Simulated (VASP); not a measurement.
# FeF3 (Pm-3m) in VASP: further runs, part 2 of 2

VASP 6.6.1.

## Step 4: Single point, PBEsol, collinear spin, ferromagnetic start

This run uses another cell than the first one, of 15.41 Å³/atom.

The input, INCAR:

```
SYSTEM = FeF3
  ALGO = Normal
  EDIFF = 1E-6
  ENCUT = 520
  GGA = PS
  ISIF = 2
  ISMEAR = 0
  ISPIN = 2
  LASPH = .True.
  LCHARG = .True.
  LELF = .True.
  LMAXMIX = 4
  LORBIT = 11
  LREAL = .False.
  LVHAR = .True.
  LWAVE = .False.
  MAGMOM = 5 0 0 0
  NBANDS = 26
  NELM = 150
  PREC = Accurate
  SIGMA = 0.05
```

The input, KPOINTS:

```
k-points
0
Gamma
  8 8 8
  0 0 0
```

The input, POSCAR:

```
FeF3
1.0
    3.9500000000      0.0000000000      0.0000000000
    0.0000000000      3.9500000000      0.0000000000
    0.0000000000      0.0000000000      3.9500000000
Fe F
1 3
Direct
    0.0000000000      0.0000000000      0.0000000000
    0.5000000000      0.0000000000      0.0000000000
    0.0000000000      0.0000000000      0.5000000000
    0.0000000000      0.5000000000      0.0000000000
```

Potentials or basis: VASP PAW PBE potentials, release 64 (Fe, F).

Started as:

```
$ cat potpaw_PBE.64/Fe/POTCAR potpaw_PBE.64/F/POTCAR > POTCAR
$ mpirun -np 1 vasp_std > vasp.out
```

OUTCAR:

```text
SYSTEM = FeF3
   EDIFF = 1E-6
   ENCUT = 520
   GGA = PS
   ISIF = 2
   ISMEAR = 0
   ISPIN = 2
   LASPH = .True.
   LORBIT = 11
   LREAL = .False.
   NELM = 150
   PREC = Accurate

 ion  position               nearest neighbor table
   1  0.000  0.000  0.000-   2 1.98   3 1.98   4 1.98   3 1.98   4 1.98   2 1.98
   2  0.500  0.000  0.000-   1 1.98   1 1.98
   3  0.000  0.000  0.500-   1 1.98   1 1.98
   4  0.000  0.500  0.000-   1 1.98   1 1.98

  LATTYP: Found a simple cubic cell.
 ALAT       =     3.9500000000

  Lattice vectors:

 A1 = (   3.9500000000,   0.0000000000,   0.0000000000)
 A2 = (   0.0000000000,   3.9500000000,   0.0000000000)
 A3 = (   0.0000000000,   0.0000000000,   3.9500000000)

Analysis of symmetry for initial positions (statically):
=====================================================================
 Subroutine PRICEL returns:
 Original cell was already a primitive cell.

 Routine SETGRP: Setting up the symmetry group for a
 simple cubic supercell.

 Subroutine GETGRP returns: Found 48 space group operations
 (whereof 48 operations were pure point group operations)
 out of a pool of 48 trial point group operations.

The static configuration has the point symmetry O_h .

Analysis of symmetry for dynamics (positions and initial velocities):
=====================================================================
 Subroutine PRICEL returns:
 Original cell was already a primitive cell.

 Routine SETGRP: Setting up the symmetry group for a
 simple cubic supercell.

 Subroutine GETGRP returns: Found 48 space group operations
 (whereof 48 operations were pure point group operations)
 out of a pool of 48 trial point group operations.

The dynamic configuration has the point symmetry O_h .

Analysis of structural, dynamic, and magnetic symmetry:
=====================================================================
 Subroutine PRICEL returns:
 Original cell was already a primitive cell.

 Routine SETGRP: Setting up the symmetry group for a
 simple cubic supercell.

 Subroutine GETGRP returns: Found 48 space group operations
[... 159 lines left out ...]
 cond. band min:      -1.8114000038   @ k =   0.0000   0.0000   0.0000
 fundamental gap:      0.0036925360
 Fermi energy:        -1.8121469139

 spin component 1

 k-point     1 :       0.0000    0.0000    0.0000
  band No.  band energies     occupation
      1     -24.4429      1.00000
      2     -23.7940      1.00000
      3     -23.7940      1.00000
      4      -7.0715      1.00000
      5      -7.0715      1.00000
      6      -7.0715      1.00000
[... 685 lines left out ...]
     25      14.4548      0.00000
     26      17.0862      0.00000

 [... further k-points ...]

 spin component 2

 k-point     1 :       0.0000    0.0000    0.0000
  band No.  band energies     occupation
      1     -24.0241      1.00000
      2     -23.3565      1.00000
      3     -23.3565      1.00000
      4      -6.5801      1.00000
      5      -6.5801      1.00000
      6      -6.5801      1.00000
[... 685 lines left out ...]
     25      14.9052      0.00000
     26      17.5422      0.00000

 [... further k-points ...]

------------------------ aborting loop because EDIFF is reached ----------------------------------------

  FORCE on cell =-STRESS in cart. coord.  units (eV):
  Direction    XX          YY          ZZ          XY          YZ          ZX
  --------------------------------------------------------------------------------------
  -------------------------------------------------------------------------------------
  Total       -2.2964892     -2.2964892     -2.2964892      0.0000000     -0.0000000      0.0000000
  in kB      -59.7012893    -59.7012893    -59.7012893      0.0000000     -0.0000000      0.0000000
  external PRESSURE =     -59.7012893 kB  Pullay stress =       0.0000000 kB

 VOLUME and BASIS-vectors are now :
 -----------------------------------------------------------------------------
  energy-cutoff  :      520.00
  volume of cell :       61.63
      direct lattice vectors                 reciprocal lattice vectors
     3.950000000  0.000000000  0.000000000     0.253164557  0.000000000  0.000000000
     0.000000000  3.950000000  0.000000000     0.000000000  0.253164557  0.000000000
     0.000000000  0.000000000  3.950000000     0.000000000  0.000000000  0.253164557

 POSITION                                       TOTAL-FORCE (eV/Angst)
 -----------------------------------------------------------------------------------
      0.00000      0.00000      0.00000         0.000000      0.000000      0.000000
      1.97500      0.00000      0.00000         0.000000      0.000000      0.000000
      0.00000      0.00000      1.97500         0.000000      0.000000      0.000000
      0.00000      1.97500      0.00000         0.000000      0.000000      0.000000
 -----------------------------------------------------------------------------------
    total drift:                                0.000000      0.000000      0.000000

  FREE ENERGIE OF THE ION-ELECTRON SYSTEM (eV)
  ---------------------------------------------------
  free  energy   TOTEN  =       -22.9036214885 eV

  energy  without entropy=      -22.9023386830  energy(sigma->0) =      -22.90298009

 total charge

# of ion       s       p       d       tot
------------------------------------------
    1        0.309   0.451   5.722   6.482
    2        1.733   4.328   0.000   6.061
    3        1.733   4.328   0.000   6.061
    4        1.733   4.328   0.000   6.061
--------------------------------------------------
tot          5.509  13.433   5.722  24.664

 magnetization (x)

# of ion       s       p       d       tot
------------------------------------------
    1        0.022   0.029   4.149   4.201
    2        0.008   0.201   0.000   0.209
    3        0.008   0.201   0.000   0.209
    4        0.008   0.201   0.000   0.209
--------------------------------------------------
tot          0.047   0.632   4.149   4.829
```

OSZICAR:

```text
N       E                     dE             d eps       ncg     rms          rms(c)
DAV:   1     0.264706073756E+03    0.26471E+03   -0.14849E+04  3688   0.115E+03
DAV:   2    -0.376569656148E+01   -0.26847E+03   -0.23942E+03  3916   0.308E+02
DAV:   3    -0.289938217621E+02   -0.25228E+02   -0.24881E+02  4328   0.107E+02
DAV:   4    -0.294107876428E+02   -0.41697E+00   -0.41657E+00  4084   0.145E+01
DAV:   5    -0.294179068644E+02   -0.71192E-02   -0.71189E-02  4144   0.188E+00    0.223E+01
DAV:   6    -0.231666378352E+02    0.62513E+01   -0.23386E+01  4472   0.584E+01    0.273E+01
DAV:   7    -0.230144330880E+02    0.15220E+00   -0.19810E+00  4734   0.245E+01    0.157E+01
DAV:   8    -0.229365081159E+02    0.77925E-01   -0.30309E-01  4718   0.915E+00    0.102E+01
DAV:   9    -0.229056170168E+02    0.30891E-01   -0.92079E-02  4822   0.453E+00    0.214E+00
DAV:  10    -0.229016229980E+02    0.39940E-02   -0.64058E-02  4312   0.697E+00    0.827E-01
DAV:  11    -0.229043753571E+02   -0.27524E-02   -0.56604E-03  4156   0.564E-01    0.520E-01
DAV:  12    -0.229035345374E+02    0.84082E-03   -0.23354E-03  4238   0.123E+00    0.798E-02
DAV:  13    -0.229036004525E+02   -0.65915E-04   -0.34497E-04  4720   0.170E-01    0.508E-02
DAV:  14    -0.229036279860E+02   -0.27533E-04   -0.87068E-05  4022   0.181E-01    0.247E-02
DAV:  15    -0.229036224072E+02    0.55787E-05   -0.32074E-05  4020   0.147E-01    0.125E-02
DAV:  16    -0.229036214885E+02    0.91870E-06   -0.40877E-06  3616   0.533E-02
   1 F= -.22903621E+02 E0= -.22902980E+02  d E =-.128281E-02  mag=     4.9586
```

It took 2.1 min on 1 thread of AMD EPYC 7R43 (Zen 3), shared host; peak memory 0.2 GiB.

Results:

```yaml
Free_energy: -22.9036 eV
Pressure: -6.0 GPa
Band_gap_on_the_k_mesh: 0.00 eV (least direct gap 0.77 eV)
Net_moment: 4.96 μB per cell
Site_moments: Fe +4.20; F +0.21 μB
Valence_electrons_inside_the_program's_atomic_spheres: Fe 6.48; F 6.06
```

Caveat: the cell stands under tension; the PAW data sets were made with another functional, which shifts forces and pressure a little; a cell with one magnetic atom can't hold antiferromagnetic order, which such compounds often take.

## Step 5: Overview

```tsv
cell	gap on the mesh (eV)	pressure (GPa)	moment (μB)
a = 3.885 Å, 4 atoms	none	-1.9	4.89
a = 3.910 Å, 4 atoms	none	-3.7	4.91
a = 3.950 Å, 4 atoms	0.00	-6.0	4.96
```

Alike in all rows: task single point; level PBEsol; potentials or basis VASP PAW PBE potentials, release 64 (Fe, F); spin collinear, ferromagnetic start; k mesh 8 × 8 × 8; cutoff (eV) 520; smearing gaussian 0.05 eV.

Caveats: the PAW data sets were made with another functional, which shifts forces and pressure a little; a cell with one magnetic atom can't hold antiferromagnetic order, which such compounds often take; semilocal functionals often make such compounds metallic where correlation or magnetic order opens a gap, which also shifts bond lengths (at least some runs); the cell stands under tension (at least some runs).

Total energies depend on the potentials used, so only differences within one code and one set of settings carry meaning.

The gap in the log of VASP goes by the Fermi energy; the results here count the filled bands.